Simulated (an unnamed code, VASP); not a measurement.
# Cross-check of WO2 between VASP and the unnamed code

Wanted: the spread between two codes on one cell, functional and k mesh. The cell is taken from a series of runs on this material, whose earlier steps may have relaxed, scaled, displaced or heated it; both programs get it as it stands.

Calculated with the unnamed code; plane waves, with VASP 6.6.1 beside it; LDA.

## (1) Starting point

The cell holds 3 atoms: 1 W and 2 O. Cell: a = 2.793 Å, b = 2.730 Å, c = 28.700 Å, α = 90.0°, β = 90.0°, γ = 120.8°. Vacuum lies along c.

Coordinates:

```xyz
3
Lattice="2.7927 0.0000 0.0000 -1.3964 2.3460 0.0000 0.0000 0.0000 28.7000" Properties=species:S:1:pos:R:3
W     0.0000    1.5594   10.0000
O     1.3964    0.7843   11.2286
O     1.3964    0.7843    8.7714
```

## (2) VASP: zone-centre phonons, LDA, pair 1

Second derivatives magnify differences that forces hide, and they need a tight electronic threshold.

Lines of VASP's logs that name or quote its potential files are left out.

Input file INCAR:

```
SYSTEM = WO2
PREC = Accurate
ENCUT = 600
EDIFF = 1E-08
NELM = 120
ISMEAR = 0
SIGMA = 0.01
LREAL = .FALSE.
ALGO = Normal
GGA = PW92
NBANDS = 15
LASPH = .TRUE.
LORBIT = 11
LWAVE = .FALSE.
LCHARG = .FALSE.
ISIF = 2
IBRION = 8
GGA_COMPAT = .FALSE.
EFERMI = MIDGAP
NELMDL = -8
KPAR = 2
```

Input file POSCAR:

```
WO2
1.0
    2.7927259918      0.0000000000      0.0000000000
   -1.3963629959      2.3460145051      0.0000000000
    0.0000000000      0.0000000000     28.7000000000
W O
1 2
Direct
    0.3323567864      0.6647135728      0.3484320557
    0.6671549401      0.3343098802      0.3912421342
    0.6671549401      0.3343098802      0.3056219771
```

Input file KPOINTS:

```
Automatic mesh
0
Gamma
12 12 1
0 0 0
```

Potentials, in the order of the species: W and O (LDA family, release 64).

On the command line:

```console
> mpirun -np 2 vasp_std
```

Numbers of over 12 decimals in the logs are rounded to 6 here.

The program printed:

```text
[banner, memory and clock lines left out]
running    2 mpi-ranks, on    1 nodes
 distrk:  each k-point on    1 cores,    2 groups
 distr:  one band on    1 cores,    1 groups

 POSCAR found type information on POSCAR W O
 POSCAR found :  2 types and       3 ions
|                                                                             |
|               ----> ADVICE to this user running VASP <----                  |
|                                                                             |
|     You enforced a specific xc type in the INCAR file but a different       |
|     [... a line on the potential file left out ...]
|     I HOPE YOU KNOW WHAT YOU ARE DOING!                                     |
|                                                                             |

 LDA part: xc-table for (Slater(with rela. corr.)+PW92), standard interpolation
 POSCAR, INCAR and KPOINTS ok, starting setup
 FFT: planning ... GRIDC
 FFT: planning ... GRID_SOFT
 FFT: planning ... GRID
 WAVECAR not read
 entering main loop
       N       E                     dE             d eps       ncg     rms          rms(c)
DAV:   1     0.180045766015E+03    0.18005E+03   -0.71689E+03  1290   0.993E+02
DAV:   2    -0.134737079918E+02   -0.19352E+03   -0.17709E+03  2202   0.222E+02
DAV:   3    -0.354897763397E+02   -0.22016E+02   -0.21822E+02  1871   0.978E+01
DAV:   4    -0.358053762788E+02   -0.31560E+00   -0.31458E+00  1530   0.141E+01
DAV:   5    -0.358091776305E+02   -0.38014E-02   -0.37974E-02  1745   0.136E+00
DAV:   6    -0.358092561863E+02   -0.78556E-04   -0.78553E-04  1640   0.189E-01
DAV:   7    -0.358092585189E+02   -0.23327E-05   -0.23326E-05  1787   0.272E-02
DAV:   8    -0.358092586031E+02   -0.84159E-07   -0.84140E-07  1605   0.475E-03    0.441E+01
DAV:   9    -0.319956508637E+02    0.38136E+01   -0.14884E+01  1815   0.355E+01    0.149E+01
DAV:  10    -0.317690173337E+02    0.22663E+00   -0.30368E+00  1752   0.183E+01    0.138E+01
DAV:  11    -0.315426620983E+02    0.22636E+00   -0.44539E-01  1790   0.740E+00    0.329E+00
DAV:  12    -0.315379867095E+02    0.46754E-02   -0.46728E-02  1521   0.202E+00    0.999E-01
DAV:  13    -0.315379294123E+02    0.57297E-04   -0.74575E-04  1836   0.226E-01    0.590E-01
DAV:  14    -0.315378612905E+02    0.68122E-04   -0.37264E-04  1486   0.139E-01    0.252E-01
[...]
DAV:  21    -0.315379634876E+02   -0.16157E-05   -0.25380E-08  1654   0.802E-04    0.246E-04
DAV:  22    -0.315379643398E+02   -0.85217E-06   -0.12260E-08  1357   0.504E-04    0.236E-04
DAV:  23    -0.315379649453E+02   -0.60551E-06   -0.14422E-08  1469   0.370E-04    0.720E-05
DAV:  24    -0.315379652976E+02   -0.35225E-06   -0.10561E-08  1350   0.272E-04    0.614E-05
DAV:  25    -0.315379654123E+02   -0.11471E-06   -0.21631E-09  1261   0.160E-04    0.217E-05
DAV:  26    -0.315379654268E+02   -0.14500E-07   -0.12033E-10  1373   0.652E-05    0.164E-05
DAV:  27    -0.315379654445E+02   -0.17725E-07   -0.39716E-11  1002   0.469E-05    0.473E-06
DAV:  28    -0.315379654503E+02   -0.57621E-08    0.31255E-11  1275   0.255E-05
   1 F= -.31537965E+02 E0= -.31537965E+02  d E =0.000000E+00
 Linear response reoptimize wavefunctions to high precision
DAV:   1    -0.315379654547E+02   -0.44133E-08    0.34068E-11  1310   0.258E-05
DAV:   2    -0.315379654547E+02    0.36380E-11    0.46232E-11  1345   0.518E-06
 Linear response DOF=           6
 Linear response progress:
  Degree of freedom:   1/  6
       N       E                     dE             d eps       ncg     rms          rms(c)
RMM:   1    -0.107928774117E+00   -0.10793E+00   -0.84220E-02  4851   0.207E+00
RMM:   2    -0.102122131911E+00    0.58066E-02   -0.28646E-03  3452   0.438E-01    0.352E-01
RMM:   3    -0.101263792015E+00    0.85834E-03   -0.19679E-04  3432   0.115E-01    0.212E-01
RMM:   4    -0.100917822533E+00    0.34597E-03   -0.53642E-04  3478   0.155E-01    0.198E-02
RMM:   5    -0.100969657777E+00   -0.51835E-04   -0.85320E-06  3590   0.219E-02    0.325E-03
RMM:   6    -0.100972333915E+00   -0.26761E-05    0.14459E-06  3693   0.269E-03    0.443E-04
RMM:   7    -0.100971414331E+00    0.91958E-06    0.10448E-07  3854   0.766E-04    0.237E-04
RMM:   8    -0.100971386736E+00    0.27595E-07   -0.31744E-08  3856   0.170E-04    0.753E-05
RMM:   9    -0.100971444678E+00   -0.57942E-07   -0.22334E-08  3804   0.652E-05    0.254E-05
RMM:  10    -0.100971356040E+00    0.88638E-07    0.82037E-09  3835   0.341E-05    0.550E-06
RMM:  11    -0.100971360790E+00   -0.47496E-08   -0.19261E-09  3913   0.966E-06    0.100E-06
 first order change of Fermi-energy   0.94193E-03
 force on displaced ion       1 direction 1 : -28.929  -0.008   0.000
 Linear response progress:
  Degree of freedom:   2/  6
       N       E                     dE             d eps       ncg     rms          rms(c)
RMM:   1    -0.108543521242E+00   -0.10854E+00   -0.84352E-02  2794   0.208E+00
RMM:   2    -0.102984097117E+00    0.55594E-02   -0.34673E-03  2014   0.433E-01    0.365E-01
RMM:   3    -0.101994253103E+00    0.98984E-03   -0.37368E-04  2002   0.119E-01    0.220E-01
RMM:   4    -0.101624879214E+00    0.36937E-03   -0.71507E-04  2042   0.162E-01    0.216E-02
RMM:   5    -0.101658751690E+00   -0.33872E-04   -0.98383E-06  2109   0.209E-02    0.510E-03
RMM:   6    -0.101664904311E+00   -0.61526E-05    0.15762E-07  2214   0.566E-03    0.118E-03
[...]
Linear response progress:
  Degree of freedom:   3/  6
       N       E                     dE             d eps       ncg     rms          rms(c)
RMM:   1    -0.186160159942E+00   -0.18616E+00   -0.10901E-01  3506   0.268E+00
RMM:   2    -0.159935569561E+00    0.26225E-01   -0.83331E-03  2068   0.756E-01    0.257E-01
RMM:   3    -0.157975218869E+00    0.19604E-02   -0.40009E-03  2153   0.370E-01    0.112E-01
RMM:   4    -0.157354707888E+00    0.62051E-03   -0.10014E-03  2165   0.148E-01    0.720E-02
RMM:   5    -0.157297363249E+00    0.57345E-04   -0.71230E-04  2175   0.143E-01    0.247E-02
RMM:   6    -0.157371496359E+00   -0.74133E-04    0.72568E-06  2174   0.388E-02    0.343E-03
RMM:   7    -0.157370683938E+00    0.81242E-06   -0.16148E-05  2133   0.828E-03    0.165E-03
RMM:   8    -0.157371007833E+00   -0.32389E-06   -0.13440E-05  2219   0.881E-03    0.946E-04
RMM:   9    -0.157371314863E+00   -0.30703E-06   -0.77500E-07  2217   0.353E-03    0.364E-04
RMM:  10    -0.157371132659E+00    0.18220E-06   -0.13050E-06  2329   0.153E-03    0.215E-04
RMM:  11    -0.157371494456E+00   -0.36180E-06   -0.59087E-07  2435   0.149E-03    0.100E-04
RMM:  12    -0.157371537326E+00   -0.42869E-07    0.43841E-08  2404   0.575E-04    0.908E-05
RMM:  13    -0.157371634373E+00   -0.97048E-07   -0.32693E-07  2397   0.267E-04    0.353E-05
RMM:  14    -0.157371590883E+00    0.43490E-07   -0.23590E-07  2323   0.141E-04    0.288E-05
RMM:  15    -0.157371560445E+00    0.30438E-07   -0.32518E-08  2410   0.183E-04    0.147E-05
RMM:  16    -0.157371608984E+00   -0.48539E-07    0.28530E-08  2272   0.646E-05    0.704E-06
RMM:  17    -0.157371618328E+00   -0.93438E-08    0.41136E-08  2357   0.107E-04    0.352E-06
 first order change of Fermi-energy   0.56086E-04
 force on displaced ion       1 direction 3 :   0.000  -0.000 -57.017
 Linear response progress:
  Degree of freedom:   4/  6
       N       E                     dE             d eps       ncg     rms          rms(c)
RMM:   1    -0.349115482913E+00   -0.34912E+00    0.27109E-01  4666   0.432E+00
RMM:   2    -0.341648066863E+00    0.74674E-02   -0.67761E-03  3353   0.676E-01    0.277E-01
RMM:   3    -0.342745407424E+00   -0.10973E-02   -0.45572E-04  3147   0.151E-01    0.160E-01
RMM:   4    -0.344389152534E+00   -0.16437E-02   -0.36015E-04  3004   0.136E-01    0.205E-02
RMM:   5    -0.344195095802E+00    0.19406E-03   -0.17283E-05  3514   0.293E-02    0.328E-03
RMM:   6    -0.344130780218E+00    0.64316E-04   -0.72295E-07  3405   0.647E-03    0.771E-04
RMM:   7    -0.344132497136E+00   -0.17169E-05   -0.50309E-08  3767   0.161E-03    0.245E-04
RMM:   8    -0.344133434526E+00   -0.93739E-06   -0.14144E-09  3937   0.305E-04    0.917E-05
RMM:   9    -0.344133989275E+00   -0.55475E-06    0.29913E-10  3971   0.757E-05    0.432E-05
RMM:  10    -0.344134116451E+00   -0.12718E-06   -0.11317E-09  3913   0.318E-05    0.686E-06
RMM:  11    -0.344134113797E+00    0.26533E-08   -0.77844E-10  4019   0.104E-05    0.249E-06
 first order change of Fermi-energy  -0.46583E-03
 force on displaced ion       2 direction 1 : -15.362   0.005  -0.004
 Linear response progress:
  Degree of freedom:   5/  6
       N       E                     dE             d eps       ncg     rms          rms(c)
RMM:   1    -0.348521641457E+00   -0.34852E+00    0.26359E-01  2686   0.432E+00
RMM:   2    -0.340738506197E+00    0.77831E-02   -0.70618E-03  1949   0.681E-01    0.282E-01
RMM:   3    -0.341847624470E+00   -0.11091E-02   -0.45267E-04  1824   0.148E-01    0.163E-01
RMM:   4    -0.343492735964E+00   -0.16451E-02   -0.34364E-04  1795   0.134E-01    0.203E-02
RMM:   5    -0.343305313831E+00    0.18742E-03   -0.15804E-05  2085   0.282E-02    0.356E-03
RMM:   6    -0.343234714328E+00    0.70600E-04   -0.96362E-07  1974   0.691E-03    0.899E-04
RMM:   7    -0.343235803841E+00   -0.10895E-05   -0.87661E-08  2244   0.174E-03    0.349E-04
RMM:   8    -0.343237576375E+00   -0.17725E-05   -0.14170E-08  2282   0.388E-04    0.102E-04
RMM:   9    -0.343237874549E+00   -0.29817E-06    0.50613E-10  2321   0.837E-05    0.469E-05
RMM:  10    -0.343238014845E+00   -0.14030E-06   -0.97625E-10  2311   0.423E-05    0.131E-05
RMM:  11    -0.343238025450E+00   -0.10605E-07    0.24952E-10  2351   0.165E-05    0.426E-06
RMM:  12    -0.343238029672E+00   -0.42228E-08    0.13098E-09  2278   0.167E-05    0.318E-06
 first order change of Fermi-energy  -0.12180E+00
 force on displaced ion       2 direction 2 :   0.000 -16.173  -1.045
 Linear response progress:
  Degree of freedom:   6/  6
       N       E                     dE             d eps       ncg     rms          rms(c)
RMM:   1    -0.420180764405E+00   -0.42018E+00    0.26557E-01  2575   0.433E+00
RMM:   2    -0.405683799836E+00    0.14497E-01   -0.74474E-03  2006   0.738E-01    0.696E-01
RMM:   3    -0.405908893514E+00   -0.22509E-03   -0.29291E-03  2153   0.366E-01    0.375E-01
RMM:   4    -0.406715857623E+00   -0.80696E-03   -0.88893E-04  2157   0.175E-01    0.194E-01
RMM:   5    -0.406904239365E+00   -0.18838E-03   -0.62232E-04  2177   0.159E-01    0.260E-02
RMM:   6    -0.406636077791E+00    0.26816E-03   -0.29235E-05  2168   0.439E-02    0.126E-02
RMM:   7    -0.406561734565E+00    0.74343E-04   -0.24124E-06  2231   0.155E-02    0.159E-03
RMM:   8    -0.406539591336E+00    0.22143E-04    0.16157E-07  2156   0.255E-03    0.107E-03
RMM:   9    -0.406514386304E+00    0.25205E-04   -0.11116E-06  2166   0.309E-03    0.501E-04
RMM:  10    -0.406492930781E+00    0.21456E-04   -0.14216E-06  2320   0.305E-03    0.227E-04
RMM:  11    -0.406488654316E+00    0.42765E-05   -0.18065E-07  2346   0.727E-04    0.146E-04
RMM:  12    -0.406485012981E+00    0.36413E-05   -0.76930E-08  2443   0.672E-04    0.677E-05
RMM:  13    -0.406483316324E+00    0.16967E-05   -0.70327E-08  2466   0.404E-04    0.457E-05
RMM:  14    -0.406482223196E+00    0.10931E-05   -0.76809E-08  2432   0.223E-04    0.189E-05
RMM:  15    -0.406481617092E+00    0.60610E-06   -0.76132E-08  2418   0.200E-04    0.985E-06
RMM:  16    -0.406481489172E+00    0.12792E-06   -0.15857E-08  2292   0.635E-05    0.608E-06
RMM:  17    -0.406481328665E+00    0.16051E-06   -0.18929E-08  2326   0.752E-05    0.278E-06
RMM:  18    -0.406481279031E+00    0.49634E-07   -0.17165E-08  2308   0.400E-05    0.134E-06
RMM:  19    -0.406481284155E+00   -0.51241E-08   -0.26380E-09  2280   0.189E-05    0.728E-07
 first order change of Fermi-energy  -0.19837E+01
 force on displaced ion       2 direction 3 :  -0.000  -1.043 -30.715
 Linear response finished
```

From OUTCAR (step 2):

```text
ion  position               nearest neighbor table
   1  0.332  0.665  0.348-   2 1.99   3 1.99   2 2.02   2 2.02   3 2.02   3 2.02
   2  0.667  0.334  0.391-   1 1.99   1 2.02   1 2.02
   3  0.667  0.334  0.306-   1 1.99   1 2.02   1 2.02

  LATTYP: Found a base centered orthorhombic cell.
 ALAT       =     2.7927259918
 B/A-ratio  =     1.6800892834
 C/A-ratio  =    10.2766974219

 Subroutine GETGRP returns: Found  4 space group operations
 (whereof  2 operations were pure point group operations)

The static configuration has the point symmetry C_1h.
 The point group associated with its full space group is C_2v.

 Found     43 irreducible k-points:

   k-points           NKPTS =     43   k-points in BZ     NKDIM =     43   number of bands    NBANDS=     15

   dimension x,y,z NGX =    24 NGY =   24 NGZ =  240
   dimension x,y,z NGXF=    48 NGYF=   48 NGZF=  480

   ENCUT  =  600.0 eV  44.10 Ry    6.64 a.u.   5.58  5.45 57.32*2*pi/ulx,y,z

   NELECT =      18.0000    total number of electrons

 k-points in reciprocal lattice and weights: Automatic mesh
   0.00000000  0.00000000  0.00000000       0.007
   0.08333333  0.00000000  0.00000000       0.028
   0.16666667  0.00000000  0.00000000       0.028
   0.25000000  0.00000000  0.00000000       0.028
   0.33333333  0.00000000  0.00000000       0.028
   0.41666667  0.00000000  0.00000000       0.028
   0.50000000  0.00000000  0.00000000       0.014
   0.00000000  0.08333333  0.00000000       0.014
   0.08333333  0.08333333  0.00000000       0.028
[...]
0.16666667  0.41666667  0.00000000       0.014
   0.00000000  0.50000000  0.00000000       0.007

 average (electrostatic) potential at core
       1 -51.9461       2 -82.2297       3 -82.2297

  Total        1.5586987      4.1134857      0.4665796      0.0000000      0.0000000      0.0000000
  in kB       13.2810323     35.0493251      3.9755337      0.0000000      0.0000000      0.0000000
  external PRESSURE =      17.4352970 kB  Pullay stress =       0.0000000 kB

  energy-cutoff  :      600.00
  volume of cell :      188.04
      direct lattice vectors                 reciprocal lattice vectors
     2.792725992  0.000000000  0.000000000     0.358073081  0.213127412  0.000000000
    -1.396362996  2.346014505  0.000000000     0.000000000  0.426254824  0.000000000
     0.000000000  0.000000000 28.700000000     0.000000000  0.000000000  0.034843206

 POSITION                                       TOTAL-FORCE (eV/Angst)
 -----------------------------------------------------------------------------------
      0.00000      1.55943     10.00000        -0.000000     -0.038723      0.000000
      1.39636      0.78430     11.22865         0.000000      0.019362      0.225939
      1.39636      0.78430      8.77135         0.000000      0.019362     -0.225939
 -----------------------------------------------------------------------------------
    total drift:                               -0.000000      0.000120     -0.000121

 Eigenvectors and eigenvalues of the dynamical matrix
 ----------------------------------------------------

   1 f  =   22.643032 THz   142.270368 2PiTHz  755.290261 cm-1    93.644015 meV
             X         Y         Z           dx          dy          dz
      0.000000  1.559428 10.000000     0.000000    0.000000   -0.383935
      1.396363  0.784296 11.228649    -0.000000    0.053546    0.650715
      1.396363  0.784296  8.771351    -0.000000   -0.053546    0.650715

   2 f  =   22.447876 THz   141.044167 2PiTHz  748.780557 cm-1    92.836915 meV
             X         Y         Z           dx          dy          dz
      0.000000  1.559428 10.000000     0.000000   -0.025729   -0.000000
      1.396363  0.784296 11.228649    -0.000000    0.043678    0.705522
      1.396363  0.784296  8.771351    -0.000000    0.043678   -0.705522

   3 f  =   16.584005 THz   104.200377 2PiTHz  553.182865 cm-1    68.585903 meV
             X         Y         Z           dx          dy          dz
      0.000000  1.559428 10.000000     0.000000   -0.384246    0.000000
      1.396363  0.784296 11.228649    -0.000000    0.651106   -0.047315
      1.396363  0.784296  8.771351    -0.000000    0.651106    0.047315

   4 f  =   16.108014 THz   101.209636 2PiTHz  537.305505 cm-1    66.617362 meV
             X         Y         Z           dx          dy          dz
      0.000000  1.559428 10.000000     0.384983    0.000000   -0.000000
      1.396363  0.784296 11.228649    -0.652605   -0.000000    0.000000
      1.396363  0.784296  8.771351    -0.652605    0.000000    0.000000

   5 f  =   16.046767 THz   100.824811 2PiTHz  535.262532 cm-1    66.364066 meV
             X         Y         Z           dx          dy          dz
      0.000000  1.559428 10.000000    -0.000000    0.000000   -0.029156
      1.396363  0.784296 11.228649     0.000000   -0.705076    0.049418
      1.396363  0.784296  8.771351     0.000000    0.705076    0.049418

   6 f  =   15.757751 THz    99.008871 2PiTHz  525.622001 cm-1    65.168793 meV
             X         Y         Z           dx          dy          dz
      0.000000  1.559428 10.000000    -0.000000   -0.000000   -0.000000
      1.396363  0.784296 11.228649    -0.707107   -0.000000    0.000000
      1.396363  0.784296  8.771351     0.707107    0.000000    0.000000

   7 f/i=    0.000166 THz     0.001043 2PiTHz    0.005540 cm-1     0.000687 meV
             X         Y         Z           dx          dy          dz
      0.000000  1.559428 10.000000     0.000000    0.000000    0.922900
      1.396363  0.784296 11.228649     0.000000    0.000001    0.272265
      1.396363  0.784296  8.771351     0.000000   -0.000001    0.272265

   8 f/i=    0.000883 THz     0.005546 2PiTHz    0.029445 cm-1     0.003651 meV
             X         Y         Z           dx          dy          dz
      0.000000  1.559428 10.000000     0.922924    0.000000   -0.000000
      1.396363  0.784296 11.228649     0.272224    0.000000   -0.000000
      1.396363  0.784296  8.771351     0.272224    0.000000   -0.000000

   9 f/i=    0.001590 THz     0.009988 2PiTHz    0.053024 cm-1     0.006574 meV
             X         Y         Z           dx          dy          dz
      0.000000  1.559428 10.000000     0.000000   -0.922872    0.000000
      1.396363  0.784296 11.228649     0.000000   -0.272311    0.000031
      1.396363  0.784296  8.771351     0.000000   -0.272311   -0.000031

 ELASTIC MODULI CONTR FROM IONIC RELAXATION (kBar)
 Direction    XX          YY          ZZ          XY          YZ          ZX
 --------------------------------------------------------------------------------
 XX        -133.3068   -106.1407   -317.9671      0.0000     -0.0000      0.0000
 YY        -106.1407   -140.9427   -320.3485     -0.0000     -0.0000      0.0000
 ZZ        -317.9671   -320.3485   -838.3962     -0.0000     -0.0000      0.0000
 XY           0.0000     -0.0000     -0.0000     -4.9918     -0.0000     -0.0000
 YZ          -0.0000     -0.0000     -0.0000     -0.0000   -393.2000      0.0000
 ZX           0.0000      0.0000      0.0000     -0.0000      0.0000   -446.9736
 --------------------------------------------------------------------------------
```

This run has no spin polarisation, so a moment on W, if there is one, isn't seen. The data set W keeps the semicore shell frozen, which is cheaper and a little less accurate.

(Part 1 of 3 ends here.)

[Lines on the potential files, build, host, timing and source positions are cut from VASP's logs without a mark.]

[Logs are printed without paths, hosts, clocks, repeated set-up lines and the standing remarks that a program may print on its own settings, such as how far it seeks lower states.]

[Hosts, paths, dates, database ids (printed as entryN), source tags and the programs' standing remarks are cut or masked in the printed files.]

[VASP runs that did not converge can be left out without a line of their own.]
